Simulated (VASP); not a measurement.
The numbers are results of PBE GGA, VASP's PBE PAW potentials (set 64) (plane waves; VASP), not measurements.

VASP ran on this input.

**KPOINTS**
```
K-points
0
G
  5 7 1
0 0 0
```

File POSCAR:
```
SiC(110) slab
1.0
  4.3793276867   0.0000000000   0.0000000000
  0.0000000000   3.0966527402   0.0000000000
  0.0000000000   0.0000000000  24.3564515512
Si C
6 6
Cartesian
  0.0000000000   0.0000000000  16.0490504819
  2.1896638433   1.5483263701  14.5007108568
  0.0000000000   0.0000000000  12.9523955882
  2.1896638433   1.5483263701  11.4040559630
  0.0000000000   0.0000000000   9.8557406944
  2.1896638433   1.5483263701   8.3074010693
  1.0948319217   0.0000000000  14.5007108568
  3.2844957650   1.5483263701  16.0490504819
  1.0948319217   0.0000000000  11.4040559630
  3.2844957650   1.5483263701  12.9523955882
  1.0948319217   0.0000000000   8.3074010693
  3.2844957650   1.5483263701   9.8557406944
```

INCAR:
```
# general
SYSTEM=SiC(110) slab
PREC  =Normal
ENCUT =450   # plane-wave cut-off (eV)
LREAL =.False.
LASPH =.True.

# electronic loop
EDIFF =1E-5   # SCF stop (eV)
NELM  =100   # most electronic steps
NELMIN=4
ALGO  =Normal   # blocked Davidson

# smearing
ISMEAR=0   # Gaussian
SIGMA =0.05   # width (eV)

# functional
GGA   =PE   # PBE

# ions
IBRION=2   # conjugate gradients
NSW   =50   # most ionic steps
ISIF  =2   # forces and stress, cell fixed
EDIFFG=-0.03   # ionic stop

# output
LWAVE =.True.
LCHARG=.False.

# other
LDIPOL=.True.
IDIPOL=3
DIPOL =0.5 0.5 0.5
```

POTCAR, in this order: Si C (PBE.64 set). Program: vasp_std.

The resulting files:

### OSZICAR
```
...
DAV:  13    -0.854116810907E+02   -0.12137E-04   -0.29870E-06   627   0.532E-03    0.458E-04
DAV:  14    -0.854116849797E+02   -0.38890E-05   -0.72137E-07   575   0.309E-03
   4 F= -.85411685E+02 E0= -.85411685E+02  d E =-.252887E+00
       N       E                     dE             d eps       ncg     rms          rms(c)
DAV:   1    -0.854122254001E+02   -0.54431E-03   -0.38884E-02   772   0.112E+00    0.601E-02
DAV:   2    -0.854123077084E+02   -0.82308E-04   -0.13289E-03   914   0.196E-01    0.370E-02
DAV:   3    -0.854122878848E+02    0.19824E-04   -0.86368E-05   994   0.579E-02    0.228E-02
DAV:   4    -0.854122856126E+02    0.22722E-05   -0.41076E-05   828   0.354E-02
   5 F= -.85412286E+02 E0= -.85412286E+02  d E =-.253488E+00
       N       E                     dE             d eps       ncg     rms          rms(c)
DAV:   1    -0.854459601660E+02   -0.33672E-01   -0.62757E+00   744   0.149E+01    0.720E-01
DAV:   2    -0.854461043736E+02   -0.14421E-03   -0.11497E-01   930   0.194E+00    0.317E-01
DAV:   3    -0.854438324568E+02    0.22719E-02   -0.11869E-02   992   0.604E-01    0.171E-01
DAV:   4    -0.854435781525E+02    0.25430E-03   -0.31133E-03   944   0.285E-01    0.832E-02
DAV:   5    -0.854435914019E+02   -0.13249E-04   -0.44275E-04  1096   0.113E-01    0.305E-02
DAV:   6    -0.854435952437E+02   -0.38418E-05   -0.58386E-05   938   0.385E-02
   6 F= -.85443595E+02 E0= -.85443595E+02  d E =-.313096E-01
       N       E                     dE             d eps       ncg     rms          rms(c)
DAV:   1    -0.854439143496E+02   -0.32295E-03   -0.49488E-02   772   0.133E+00    0.620E-02
DAV:   2    -0.854439068337E+02    0.75158E-05   -0.86455E-04   908   0.170E-01    0.286E-02
DAV:   3    -0.854438931503E+02    0.13683E-04   -0.10192E-04   934   0.559E-02    0.147E-02
DAV:   4    -0.854438952960E+02   -0.21457E-05   -0.22321E-05   684   0.255E-02
   7 F= -.85443895E+02 E0= -.85443895E+02  d E =-.316097E-01
       N       E                     dE             d eps       ncg     rms          rms(c)
DAV:   1    -0.854554075483E+02   -0.11514E-01   -0.12346E+00   744   0.664E+00    0.269E-01
DAV:   2    -0.854564060667E+02   -0.99852E-03   -0.23231E-02   994   0.801E-01    0.145E-01
DAV:   3    -0.854560345575E+02    0.37151E-03   -0.11581E-03   926   0.198E-01    0.869E-02
DAV:   4    -0.854559187752E+02    0.11578E-03   -0.79960E-04   914   0.142E-01    0.287E-02
DAV:   5    -0.854559185521E+02    0.22305E-06   -0.95813E-05   938   0.566E-02
   8 F= -.85455919E+02 E0= -.85455919E+02  d E =-.120233E-01
       N       E                     dE             d eps       ncg     rms          rms(c)
DAV:   1    -0.854585051794E+02   -0.25864E-02   -0.80335E-01   744   0.536E+00    0.221E-01
DAV:   2    -0.854592138570E+02   -0.70868E-03   -0.15268E-02  1002   0.648E-01    0.118E-01
DAV:   3    -0.854589750926E+02    0.23876E-03   -0.74061E-04   955   0.160E-01    0.700E-02
DAV:   4    -0.854589020886E+02    0.73004E-04   -0.53280E-04   922   0.115E-01    0.236E-02
DAV:   5    -0.854589030206E+02   -0.93200E-06   -0.59200E-05   825   0.458E-02
   9 F= -.85458903E+02 E0= -.85458903E+02  d E =-.150077E-01
       N       E                     dE             d eps       ncg     rms          rms(c)
DAV:   1    -0.854637902673E+02   -0.48882E-02   -0.19467E+00   744   0.819E+00    0.353E-01
DAV:   2    -0.854651391214E+02   -0.13489E-02   -0.38143E-02   930   0.108E+00    0.179E-01
DAV:   3    -0.854644103162E+02    0.72881E-03   -0.21875E-03   916   0.322E-01    0.103E-01
DAV:   4    -0.854643844552E+02    0.25861E-04   -0.15563E-03   929   0.208E-01    0.418E-02
DAV:   5    -0.854643908747E+02   -0.64195E-05   -0.19760E-04   911   0.860E-02    0.310E-02
DAV:   6    -0.854644034439E+02   -0.12569E-04   -0.70025E-05   922   0.404E-02    0.928E-03
DAV:   7    -0.854644019499E+02    0.14941E-05   -0.13526E-05   575   0.195E-02
  10 F= -.85464402E+02 E0= -.85464402E+02  d E =-.549893E-02
       N       E                     dE             d eps       ncg     rms          rms(c)
DAV:   1    -0.854644641441E+02   -0.60700E-04   -0.18937E-02   744   0.808E-01    0.340E-02
DAV:   2    -0.854644790937E+02   -0.14950E-04   -0.36929E-04   945   0.106E-01    0.181E-02
DAV:   3    -0.854644724398E+02    0.66540E-05   -0.19291E-05   654   0.319E-02    0.107E-02
DAV:   4    -0.854644723010E+02    0.13876E-06   -0.17643E-05   577   0.246E-02
  11 F= -.85464472E+02 E0= -.85464472E+02  d E =-.556928E-02
       N       E                     dE             d eps       ncg     rms          rms(c)
DAV:   1    -0.854663506641E+02   -0.18782E-02   -0.40997E-01   744   0.380E+00    0.156E-01
DAV:   2    -0.854668355591E+02   -0.48489E-03   -0.85521E-03  1050   0.465E-01    0.915E-02
DAV:   3    -0.854666786461E+02    0.15691E-03   -0.41474E-04  1010   0.121E-01    0.553E-02
DAV:   4    -0.854666494005E+02    0.29246E-04   -0.24651E-04   905   0.778E-02    0.219E-02
DAV:   5    -0.854666506618E+02   -0.12614E-05   -0.24792E-05   713   0.294E-02
  12 F= -.85466651E+02 E0= -.85466651E+02  d E =-.217836E-02
       N       E                     dE             d eps       ncg     rms          rms(c)
DAV:   1    -0.854666939035E+02   -0.44503E-04   -0.14954E-02   758   0.726E-01    0.309E-02
DAV:   2    -0.854667166073E+02   -0.22704E-04   -0.32193E-04  1066   0.892E-02    0.176E-02
DAV:   3    -0.854667113531E+02    0.52542E-05   -0.12062E-05   612   0.232E-02    0.108E-02
DAV:   4    -0.854667111784E+02    0.17476E-06   -0.14616E-05   554   0.197E-02
  13 F= -.85466711E+02 E0= -.85466711E+02  d E =-.223888E-02
       N       E                     dE             d eps       ncg     rms          rms(c)
DAV:   1    -0.854677876331E+02   -0.10763E-02   -0.38494E-01   744   0.352E+00    0.155E-01
DAV:   2    -0.854680711235E+02   -0.28349E-03   -0.68982E-03   977   0.426E-01    0.743E-02
DAV:   3    -0.854679557503E+02    0.11537E-03   -0.37321E-04   953   0.113E-01    0.528E-02
DAV:   4    -0.854679410057E+02    0.14745E-04   -0.15362E-04   963   0.604E-02    0.253E-02
DAV:   5    -0.854679417909E+02   -0.78525E-06   -0.10144E-05   603   0.229E-02
  14 F= -.85467942E+02 E0= -.85467942E+02  d E =-.123061E-02
       N       E                     dE             d eps       ncg     rms          rms(c)
DAV:   1    -0.854679593033E+02   -0.18298E-04   -0.10188E-02   744   0.576E-01    0.265E-02
DAV:   2    -0.854679679582E+02   -0.86549E-05   -0.17546E-04  1024   0.677E-02    0.116E-02
DAV:   3    -0.854679651946E+02    0.27636E-05   -0.70716E-06   568   0.178E-02    0.719E-03
DAV:   4    -0.854679653370E+02   -0.14237E-06   -0.66984E-06   505   0.140E-02
  15 F= -.85467965E+02 E0= -.85467965E+02  d E =-.125416E-02
       N       E                     dE             d eps       ncg     rms          rms(c)
DAV:   1    -0.854681466840E+02   -0.18149E-03   -0.89742E-02   744   0.172E+00    0.765E-02
DAV:   2    -0.854682920308E+02   -0.14535E-03   -0.21622E-03  1041   0.240E-01    0.454E-02
DAV:   3    -0.854682528356E+02    0.39195E-04   -0.11743E-04  1044   0.616E-02    0.281E-02
DAV:   4    -0.854682459018E+02    0.69338E-05   -0.40170E-05   834   0.342E-02
  16 F= -.85468246E+02 E0= -.85468246E+02  d E =-.280565E-03
       N       E                     dE             d eps       ncg     rms          rms(c)
DAV:   1    -0.854682511727E+02    0.16629E-05   -0.12196E-03   758   0.199E-01    0.865E-03
DAV:   2    -0.854682531996E+02   -0.20269E-05   -0.34253E-05   746   0.309E-02    0.492E-03
DAV:   3    -0.854682527823E+02    0.41727E-06   -0.26721E-06   477   0.982E-03    0.316E-03
DAV:   4    -0.854682526223E+02    0.16003E-06   -0.15090E-06   470   0.697E-03
  17 F= -.85468253E+02 E0= -.85468253E+02  d E =-.287285E-03
```

**OUTCAR**
```
------------------------ aborting loop because EDIFF is reached ----------------------------------------
  FORCE on cell =-STRESS in cart. coord.  units (eV):
  Direction    XX          YY          ZZ          XY          YZ          ZX
  --------------------------------------------------------------------------------------
  Total        1.8035865      1.0350588     -0.2265196      0.0000000      0.0000000      0.0000000
  in kB        8.7484997      5.0206698     -1.0987588      0.0000000      0.0000000      0.0000000
  external PRESSURE =       4.2234702 kB  Pullay stress =       0.0000000 kB
  volume of cell :      330.30
      direct lattice vectors                 reciprocal lattice vectors
     4.379327687  0.000000000  0.000000000     0.228345552  0.000000000  0.000000000
     0.000000000  3.096652740  0.000000000     0.000000000  0.322929332  0.000000000
     0.000000000  0.000000000 24.356451551     0.000000000  0.000000000  0.041056884
 POSITION                                       TOTAL-FORCE (eV/Angst)
 -----------------------------------------------------------------------------------
      4.19132      0.00000     15.79604        -0.001885      0.000000      0.002921
      2.22018      1.54833     14.55507        -0.005563      0.000000      0.024556
      0.02379      0.00000     12.93859        -0.025819      0.000000     -0.012931
      2.21345      1.54833     11.41786        -0.025819      0.000000      0.012931
      0.03051      0.00000      9.80139        -0.005563      0.000000     -0.024556
      2.00166      1.54833      8.56041        -0.001885      0.000000     -0.002921
      1.15144      0.00000     14.51826         0.004417      0.000000     -0.024463
      3.33984      1.54833     16.04036         0.019400      0.000000     -0.007524
      1.11658      0.00000     11.39973         0.009449      0.000000      0.003892
      3.30624      1.54833     12.95673         0.009449      0.000000     -0.003892
      1.15018      0.00000      8.31609         0.019400      0.000000      0.007524
      3.34111      1.54833      9.83819         0.004417      0.000000      0.024463
 -----------------------------------------------------------------------------------
    total drift:                                0.000618     -0.000000      0.000000
  FREE ENERGIE OF THE ION-ELECTRON SYSTEM (eV)
  ---------------------------------------------------
  free  energy   TOTEN  =       -85.4682526223 eV

  energy  without entropy=      -85.4682526223  energy(sigma->0) =      -85.46825262

 reached required accuracy - stopping structural energy minimisation
```
(Selected blocks of OUTCAR.)

File CONTCAR:
```
SiC(110) slab
   1.00000000000000
     4.3793276866999999    0.0000000000000000    0.0000000000000000
     0.0000000000000000    3.0966527402000001    0.0000000000000000
     0.0000000000000000    0.0000000000000000   24.3564515511999993
  Si              C
     6     6
Direct
     0.9570691639784332    0.0000000000000000    0.6485363546331940
     0.5069675315781128    0.5000000000000000    0.5975856347717668
     0.0054323286171696    0.0000000000000000    0.5312181163058729
     0.5054323286171697    0.5000000000000000    0.4687818836941272
     0.0069675315781129    0.0000000000000000    0.4024143652282332
     0.4570691639784333    0.5000000000000000    0.3514636453668057
     0.2629269975211742    0.0000000000000000    0.5960746256986835
     0.7626384744664816    0.5000000000000000    0.6585673114103043
     0.2549655038386284    0.0000000000000000    0.4680372297023569
     0.7549655038386285    0.5000000000000000    0.5319627702976429
     0.2626384744664815    0.0000000000000000    0.3414326885896954
     0.7629269975211743    0.5000000000000000    0.4039253743013165
```

At this cut-off the stress carries a Pulay error, which pulls relaxed volumes low.

The cell is a thin slab with vacuum, built from SiC (zinc blende): (110) face.
